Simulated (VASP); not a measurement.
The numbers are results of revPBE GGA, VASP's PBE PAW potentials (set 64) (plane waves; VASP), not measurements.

A VASP calculation is set up with these files.

File POSCAR:
```
MnO2
1
    4.4575661082     0.0000000000     0.0000000000
    0.0000000000     4.4575661082     0.0000000000
    0.0000000000     0.0000000000     2.8973631472
Mn O
2 4
Direct
  0.0000000000   0.0000000000   0.0000000000
  0.5000000000   0.5000000000   0.5000000000
  0.3049301452   0.3049301452   0.0000000000
  0.8049301452   0.1950698548   0.5000000000
  0.1950698548   0.8049301452   0.5000000000
  0.6950698548   0.6950698548   0.0000000000
```

**KPOINTS**
```
k-points along high-symmetry lines
8
Line-mode
Reciprocal
  0.000000   0.000000   0.000000 ! GAMMA
  0.500000   0.500000   0.000000 ! Y

  0.500000   0.500000   0.000000 ! Y
  0.500000   0.500000   0.000000 ! C_0

  0.500000  -0.500000   0.000000 ! SIGMA_0
  0.000000   0.000000   0.000000 ! GAMMA

  0.000000   0.000000   0.000000 ! GAMMA
  0.000000   0.000000   0.500000 ! Z

  0.000000   0.000000   0.500000 ! Z
  0.500000  -0.500000   0.500000 ! A_0

  0.500000   0.500000   0.500000 ! E_0
  0.500000   0.500000   0.500000 ! T

  0.500000   0.500000   0.500000 ! T
  0.500000   0.500000   0.000000 ! Y

  0.000000   0.000000   0.000000 ! GAMMA
  0.500000   0.000000   0.000000 ! S

  0.500000   0.000000   0.000000 ! S
  0.500000   0.000000   0.500000 ! R

  0.500000   0.000000   0.500000 ! R
  0.000000   0.000000   0.500000 ! Z

  0.000000   0.000000   0.500000 ! Z
  0.500000   0.500000   0.500000 ! T
```

INCAR:
```
SYSTEM = MnO2
PREC = Accurate; ENCUT = 520; LREAL = F
LASPH = T; ICHARG = 11
EDIFF = 1E-7; NELM = 100; ALGO = Normal
LMAXMIX = 4
ISMEAR = 0; SIGMA = 0.05
GGA = RE
MAGMOM = 2.6 -2.6 -0.0 2*0.0 -0.0
ISPIN = 2
LWAVE = F; LCHARG = F; LORBIT = 11
```

POTCAR, in this order: Mn_pv O (PBE.64 set). Program: vasp_std. Read from the step before: CHGCAR.

Output of the run:

**OSZICAR**
```
       N       E                     dE             d eps       ncg     rms          rms(c)
DAV:   1     0.579683533166E+03    0.57968E+03   -0.29746E+04 10704   0.205E+03
DAV:   2     0.933266131602E+01   -0.57035E+03   -0.54521E+03 11756   0.563E+02
DAV:   3    -0.426504313676E+02   -0.51983E+02   -0.49411E+02 13064   0.166E+02
DAV:   4    -0.450691584156E+02   -0.24187E+01   -0.19483E+01 12388   0.301E+01
DAV:   5    -0.451321924570E+02   -0.63034E-01   -0.62565E-01 11866   0.481E+00
DAV:   6    -0.451335115159E+02   -0.13191E-02   -0.13187E-02 11434   0.731E-01
DAV:   7    -0.451335535031E+02   -0.41987E-04   -0.41987E-04 13048   0.133E-01
DAV:   8    -0.451335546260E+02   -0.11230E-05   -0.11226E-05 11578   0.221E-02
DAV:   9    -0.451335546756E+02   -0.49555E-07   -0.49404E-07  9636   0.452E-03
   1 F= -.45133555E+02 E0= -.45131941E+02  d E =-.322790E-02  mag=    -0.0000
```

**OUTCAR**
```



 magnetization (x)

# of ion       s       p       d       tot
------------------------------------------
    1        0.016   0.022   2.479   2.517
    2       -0.016  -0.022  -2.479  -2.517
    3       -0.001   0.004   0.000   0.003
    4        0.001  -0.004   0.000  -0.003
    5        0.001  -0.004   0.000  -0.003
    6       -0.001   0.004   0.000   0.003
--------------------------------------------------
tot          0.000   0.000   0.000   0.000
```
(Selected blocks of OUTCAR.)

OUTCAR:
```
 val. band max:        4.9236320452   @ k =   0.0000   0.0000   0.5000

 cond. band min:       4.9668128963   @ k =   0.3571  -0.3571   0.0000



 spin component 1

 k-point     1 :       0.0000    0.0000    0.0000
  band No.  band energies     occupation
      1     -45.6745      1.00000
      2     -45.5917      1.00000
      3     -45.4996      1.00000
      4     -42.7623      1.00000
      5     -42.7010      1.00000
      6     -42.6738      1.00000
      7     -14.6626      1.00000
      8     -12.9280      1.00000
      9     -12.6374      1.00000
     10     -12.5382      1.00000
     11      -2.4658      1.00000
     12      -1.6291      1.00000
     13      -0.9444      1.00000
     14      -0.4673      1.00000
     15      -0.0108      1.00000
     16       1.2161      1.00000
     17       1.2978      1.00000
     18       1.7443      1.00000
     19       2.6799      1.00000
     20       2.6990      1.00000
     21       3.4120      1.00000
     22       3.4573      1.00000
     23       3.9695      1.00000
     24       4.0451      1.00000
     25       4.6428      1.00000
     26       4.8303      0.99862
     27       5.4649      0.00000
     28       6.1316      0.00000
     29       6.9931      0.00000
     30       8.0574      0.00000

 k-point     2 :       0.0714    0.0714    0.0000
  band No.  band energies     occupation
      1     -45.6745      1.00000
      2     -45.5917      1.00000
      3     -45.4996      1.00000
      4     -42.7622      1.00000
      5     -42.7010      1.00000
      6     -42.6738      1.00000
      7     -14.6265      1.00000
      8     -12.9657      1.00000
      9     -12.6464      1.00000
     10     -12.5464      1.00000
     11      -2.4150      1.00000
     12      -1.5627      1.00000
     13      -0.8860      1.00000
     14      -0.4699      1.00000
     15       0.0161      1.00000
     16       1.0707      1.00000
     17       1.3207      1.00000
...
```

The density is held fixed in this step, so its total energy and stress have no physical meaning.

The compound is MnO2 in the rutile structure. It was relaxed first. With the collinear antiferromagnetic order set here, it is a metal at this level: band 26 is filled at Γ, though the 50 electrons would fill only 25 bands per spin in an insulator. The "val. band max" and "cond. band min" above are therefore just the levels nearest to the Fermi level on this path, and their difference is no band gap.
